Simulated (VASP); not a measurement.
# KYO3 (Pm-3m) in VASP: single point with r2SCAN

Aim: the single point of KYO3 with r2SCAN.

Everything below comes from runs of VASP 6.6.1. Logs are shortened: lines on timing, memory, paths and dates and some standing lists are left out, and cuts for length are marked.

## 1. The cell of the first run

Symmetry: Pm-3m, No. 221, cubic system. The conventional cell has a = 4.397 Å, b = 4.397 Å, c = 4.397 Å, α = 90.00°, β = 90.00°, γ = 90.00°. K (site symmetry m-3m) has 12 O at 3.11 Å and 8 Y at 3.81 Å within 4.1 Å. Y (site symmetry m-3m) has 6 O at 2.20 Å within 2.9 Å. O (site symmetry 4/mmm) has 2 Y at 2.20 Å within 2.9 Å.

## 2. Single point, r2SCAN

Input file POSCAR:

```
KYO3
1.0
    4.3969037241      0.0000000000      0.0000000000
    0.0000000000      4.3969037241      0.0000000000
    0.0000000000      0.0000000000      4.3969037241
K Y O
1 1 3
Direct
    0.0000000000      0.0000000000      0.0000000000
    0.5000000000      0.5000000000      0.5000000000
    0.5000000000      0.5000000000      0.0000000000
    0.0000000000      0.5000000000      0.5000000000
    0.5000000000      0.0000000000      0.5000000000
```

Input file INCAR.step1:

```
ALGO = Normal
EDIFF = 1E-5
ENCUT = 660
GGA = PE
GGA_COMPAT = False
ISMEAR = 1
LASPH = True
LCHARG = False
LREAL = False
LWAVE = True
NBANDS = 27
NELM = 120
PREC = Accurate
SIGMA = 0.02
```

Input file INCAR.step2:

```
ALGO = Normal
EDIFF = 1E-6
ENCUT = 660
GGA_COMPAT = False
ISIF = 2
ISMEAR = 1
ISTART = 1
LASPH = True
LCHARG = False
LMIXTAU = True
LREAL = False
LWAVE = False
METAGGA = R2SCAN
NBANDS = 27
NELM = 120
PREC = Accurate
SIGMA = 0.02
```

Input file KPOINTS:

```
k-points
0
Gamma
  4 4 4
```

Potentials or basis: VASP PAW PBE potentials, release 64 (K_sv, Y_sv, O).

Started as:

```console
cat potpaw_PBE.64/K_sv/POTCAR potpaw_PBE.64/Y_sv/POTCAR potpaw_PBE.64/O/POTCAR > POTCAR
cp INCAR.step1 INCAR
mpirun -np 1 vasp_std > vasp.out
cp INCAR.step2 INCAR
mpirun -np 1 vasp_std > vasp.out
```

OUTCAR:

```text
EDIFF = 1E-6
   ENCUT = 660
   ISIF = 2
   ISMEAR = 1
   ISTART = 1
   LASPH = True
   LREAL = False
   METAGGA = R2SCAN
   NELM = 120
   PREC = Accurate

 ion  position               nearest neighbor table
   1  0.000  0.000  0.000-   2 3.81   2 3.81   2 3.81   2 3.81   2 3.81   2 3.81   2 3.81   2 3.81

   2  0.500  0.500  0.500-   3 2.20   4 2.20   5 2.20   3 2.20   5 2.20   4 2.20   1 3.81   1 3.81
                             1 3.81   1 3.81   1 3.81   1 3.81   1 3.81   1 3.81
   3  0.500  0.500  0.000-   2 2.20   2 2.20
   4  0.000  0.500  0.500-   2 2.20   2 2.20
   5  0.500  0.000  0.500-   2 2.20   2 2.20

  LATTYP: Found a simple cubic cell.
 ALAT       =     4.3969037241

  Lattice vectors:

 A1 = (   4.3969037241,   0.0000000000,   0.0000000000)
 A2 = (   0.0000000000,   4.3969037241,   0.0000000000)
 A3 = (   0.0000000000,   0.0000000000,   4.3969037241)

Analysis of symmetry for initial positions (statically):
=====================================================================
 Subroutine PRICEL returns:
 Original cell was already a primitive cell.

 Routine SETGRP: Setting up the symmetry group for a
 simple cubic supercell.

 Subroutine GETGRP returns: Found 48 space group operations
 (whereof 48 operations were pure point group operations)
 out of a pool of 48 trial point group operations.

The static configuration has the point symmetry O_h .

Analysis of symmetry for dynamics (positions and initial velocities):
=====================================================================
 Subroutine PRICEL returns:
 Original cell was already a primitive cell.

 Routine SETGRP: Setting up the symmetry group for a
 simple cubic supercell.

 Subroutine GETGRP returns: Found 48 space group operations
 (whereof 48 operations were pure point group operations)
 out of a pool of 48 trial point group operations.

The dynamic configuration has the point symmetry O_h .

 Subroutine INISYM returns: Found 48 space group operations
 (whereof 48 operations are pure point group operations),
 and found     1 'primitive' translations

----------------------------------------------------------------------------------------

                                     Primitive cell

  volume of cell :      85.0043

  direct lattice vectors                    reciprocal lattice vectors
     4.396903724  0.000000000  0.000000000     0.227432772  0.000000000  0.000000000
     0.000000000  4.396903724  0.000000000     0.000000000  0.227432772  0.000000000
     0.000000000  0.000000000  4.396903724     0.000000000  0.000000000  0.227432772

  length of vectors
     4.396903724  4.396903724  4.396903724     0.227432772  0.227432772  0.227432772

  position of ions in fractional coordinates (direct lattice)
     0.000000000  0.000000000  0.000000000
     0.500000000  0.500000000  0.500000000
     0.500000000  0.500000000  0.000000000
     0.000000000  0.500000000  0.500000000
     0.500000000  0.000000000  0.500000000

  ion indices of the primitive-cell ions
   primitive index   ion index
                 1           1
                 2           2
                 3           3
                 4           4
                 5           5

----------------------------------------------------------------------------------------

 KPOINTS: k-points

Automatic generation of k-mesh.
 Grid dimensions read from file:
 generate k-points for:    4    4    4

 Generating k-lattice:

  Cartesian coordinates                     Fractional coordinates (reciprocal lattice)
     0.056858193  0.000000000  0.000000000     0.250000000  0.000000000  0.000000000
     0.000000000  0.056858193  0.000000000     0.000000000  0.250000000  0.000000000
     0.000000000  0.000000000  0.056858193     0.000000000  0.000000000  0.250000000

  Length of vectors
     0.056858193  0.056858193  0.056858193

  Shift w.r.t. Gamma in fractional coordinates (k-lattice)
     0.000000000  0.000000000  0.000000000

 Subroutine IBZKPT returns following result:
 ===========================================

 Found     10 irreducible k-points:

 Following reciprocal coordinates:
            Coordinates               Weight
  0.000000  0.000000  0.000000      1.000000
  0.250000  0.000000  0.000000      6.000000
  0.500000  0.000000  0.000000      3.000000
  0.250000  0.250000  0.000000     12.000000
  0.500000  0.250000  0.000000     12.000000
  0.500000  0.500000  0.000000      3.000000
  0.250000  0.250000  0.250000      8.000000
  0.500000  0.250000  0.250000     12.000000
  0.500000  0.500000  0.250000      6.000000
  0.500000  0.500000  0.500000      1.000000
   k-points           NKPTS =     10   k-points in BZ     NKDIM =     10   number of bands    NBANDS=     27
   number of dos      NEDOS =    301   number of ions     NIONS =      5
   total plane-waves  NPLWV =  64000
   dimension x,y,z NGX =    40 NGY =   40 NGZ =   40
   dimension x,y,z NGXF=    80 NGYF=   80 NGZF=   80
   ions per type =               1   1   3
   NGX,Y,Z   is equivalent  to a cutoff of  15.12, 15.12, 15.12 a.u.
   NGXF,Y,Z  is equivalent  to a cutoff of  30.25, 30.25, 30.25 a.u.
 SYSTEM =  unknown system
   PREC   = accura    normal or accurate (medium, high low for compatibility)
   ISTART =      1    job   : 0-new  1-cont  2-samecut
   ICHARG =      0    charge: 1-file 2-atom 10-const
   ISPIN  =      1    spin polarized calculation?
   LNONCOLLINEAR =      F non collinear calculations
   LSORBIT =      F    spin-orbit coupling
   LASPH  =      T    aspherical Exc in radial PAW
   ENCUT  =  660.0 eV  48.51 Ry    6.96 a.u.   9.21  9.21  9.21*2*pi/ulx,y,z
   NELM   =    120;   NELMIN=  2; NELMDL=  0     # of ELM steps
   EDIFF  = 0.1E-05   stopping-criterion for ELM
   LREAL  =      F    real-space projection
   EDIFFG = 0.1E-04   stopping-criterion for IOM
   NSW    =      0    number of steps for IOM
   IBRION =     -1    ionic relax: 0-MD 1-quasi-New 2-CG
   NFREE  =      0    steps in history (QN), initial steepest desc. (CG)
   ISIF   =      2    stress and relaxation
   ISYM   =      2    0-nonsym 1-usesym 2-fastsym
   POTIM  = 0.5000    time-step for ionic-motion
   TEBEG  =    0.0;   TEEND  =   0.0 temperature during run
   PSTRESS=    0.0 pullay stress
   NELECT =      38.0000    total number of electrons
   NUPDOWN=      -1.0000    fix difference up-down
   EMIN   =  10.00;   EMAX   =-10.00  energy-range for DOS
   EFERMI =   0.00;   METHOD = LEGACY
   ISMEAR =     1;   SIGMA  =   0.02  broadening in eV -4-tet -1-fermi 0-gaus
   EFERMI_NEDOS =   21; number of points for ismear=-14 and -15
   IALGO  =     38    algorithm
   IMIX   =      4    mixing-type and parameters
     AMIX     =   0.40;   BMIX     =  1.00
     AMIX_MAG =   1.60;   BMIX_MAG =  1.00
  volume/ion in A,a.u.               =      17.00       114.73
  Fermi-wavevector in a.u.,A,eV,Ry     =   1.251764  2.365491 21.319142  1.566913
  Thomas-Fermi vector in A             =   2.385696
   LORBIT       =      0    0 simple, 1 ext, 2 COOP (PROOUT), +10 PAW based schemes
   METAGGA = R2SCAN    functional components
   LHFCALC =     F    Hartree Fock is set to
   AEXX    =    0.0000 exact exchange contribution
   IVDW    =     0    specifies the selected vdW correction
   LEPSILON=     F    determine dielectric tensor
   LRPA    =     F    only Hartree local field effects (RPA)
 non-spin polarized calculation
 Methfessel and Paxton  Order N= 1 SIGMA  =   0.02
  energy-cutoff  :      660.00
  volume of cell :       85.00
 maximum number of plane-waves:      3328
 NGX is ok and might be reduce to    40
   NGX = 19   NGY = 19   NGZ = 19

 number of electron      38.0000009 magnetization

 Free energy of the ion-electron system (eV)
  ---------------------------------------------------
  ext. energy  EPLUGINS =         0.00000000
  ---------------------------------------------------
  free energy    TOTEN  =       -53.83855967 eV

  energy without entropy =      -53.83775750  energy(sigma->0) =      -53.83829228

 E-fermi :  -1.0700     XC(G=0):  -9.7869

 val. band max:       -1.0822718489   @ k =   0.2500   0.2500   0.0000
 cond. band min:      -1.0693638501   @ k =   0.5000   0.5000   0.2500
 fundamental gap:      0.0129079989
 Fermi energy:        -1.0699606977

 k-point     1 :       0.0000    0.0000    0.0000
  band No.  band energies     occupation
      1     -40.7910      2.00000
      2     -29.6281      2.00000
      3     -20.3887      2.00000
      4     -20.3887      2.00000
      5     -20.3887      2.00000
      6     -17.7422      2.00000
[... 19 lines left out ...]
     26       7.5880      0.00000
     27       9.8069      0.00000

 k-point     2 :       0.2500    0.0000    0.0000
  band No.  band energies     occupation
      1     -40.7879      2.00000
      2     -29.6262      2.00000
      3     -20.8886      2.00000
      4     -20.3840      2.00000
      5     -20.3840      2.00000
      6     -17.7013      2.00000
[... 19 lines left out ...]
     26       8.1013      0.00000
     27       9.7610      0.00000

 k-point     3 :       0.5000    0.0000    0.0000
  band No.  band energies     occupation
      1     -40.7848      2.00000
      2     -29.6243      2.00000
      3     -21.2469      2.00000
      4     -20.3793      2.00000
      5     -20.3793      2.00000
      6     -17.7128      2.00000
[... 19 lines left out ...]
     26       8.7254      0.00000
     27       9.6396      0.00000

 k-point     4 :       0.2500    0.2500    0.0000
  band No.  band energies     occupation
      1     -40.7848      2.00000
      2     -29.6242      2.00000
      3     -20.8877      2.00000
      4     -20.8837      2.00000
      5     -20.3795      2.00000
      6     -17.6307      2.00000
[... 19 lines left out ...]
     26       8.6087      0.00000
     27      10.1004      0.00000
[... 96 lines left out ...]
      4     -20.8816      2.00000
      5     -20.8722      2.00000
      6     -16.8206      2.00000
[... 19 lines left out ...]
     26       9.3684      0.00000
     27       9.6201      0.00000

 k-point     9 :       0.5000    0.5000    0.2500
  band No.  band energies     occupation
      1     -40.7756      2.00000
      2     -29.6183      2.00000
      3     -21.2363      2.00000
      4     -21.2363      2.00000
      5     -20.8710      2.00000
      6     -16.7740      2.00000
[... 19 lines left out ...]
     26       9.3949      0.00000
     27       9.9669      0.00000

 k-point    10 :       0.5000    0.5000    0.5000
  band No.  band energies     occupation
      1     -40.7725      2.00000
      2     -29.6165      2.00000
      3     -21.2298      2.00000
      4     -21.2298      2.00000
      5     -21.2298      2.00000
      6     -16.0374      2.00000
[... 19 lines left out ...]
     26       8.7850      0.00000
     27       9.4947      0.00000

------------------------ aborting loop because EDIFF is reached ----------------------------------------

  FORCE on cell =-STRESS in cart. coord.  units (eV):
  Direction    XX          YY          ZZ          XY          YZ          ZX
  --------------------------------------------------------------------------------------
  -------------------------------------------------------------------------------------
  Total        0.5760736      0.5760736      0.5760736      0.0000000      0.0000000      0.0000000
  in kB       10.8579463     10.8579463     10.8579463      0.0000000      0.0000000      0.0000000
  external PRESSURE =      10.8579463 kB  Pullay stress =       0.0000000 kB

 VOLUME and BASIS-vectors are now :
 -----------------------------------------------------------------------------
  energy-cutoff  :      660.00
  volume of cell :       85.00
      direct lattice vectors                 reciprocal lattice vectors
     4.396903724  0.000000000  0.000000000     0.227432772  0.000000000  0.000000000
     0.000000000  4.396903724  0.000000000     0.000000000  0.227432772  0.000000000
     0.000000000  0.000000000  4.396903724     0.000000000  0.000000000  0.227432772

 POSITION                                       TOTAL-FORCE (eV/Angst)
 -----------------------------------------------------------------------------------
      0.00000      0.00000      0.00000         0.000000      0.000000      0.000000
      2.19845      2.19845      2.19845         0.000000      0.000000      0.000000
      2.19845      2.19845      0.00000         0.000000      0.000000      0.000000
      0.00000      2.19845      2.19845         0.000000      0.000000      0.000000
      2.19845      0.00000      2.19845         0.000000      0.000000      0.000000
 -----------------------------------------------------------------------------------
    total drift:                                0.000000     -0.000000     -0.000000

  FREE ENERGIE OF THE ION-ELECTRON SYSTEM (eV)
  ---------------------------------------------------
  free  energy   TOTEN  =       -53.8385596727 eV

  energy  without entropy=      -53.8377575005  energy(sigma->0) =      -53.83829228
```

It used 180 s of CPU time on 1 thread of Intel Xeon 8481C (shared host).

Results:

| Item | Value |
| --- | --- |
| Free energy | -53.8386 eV |
| Pressure | 1.1 GPa |
| Band gap on the k mesh | zero (bands 19 and 20 overlap by 0.36 eV) |

Caveat: the PAW data sets were made with another functional, which shifts forces and pressure a little.
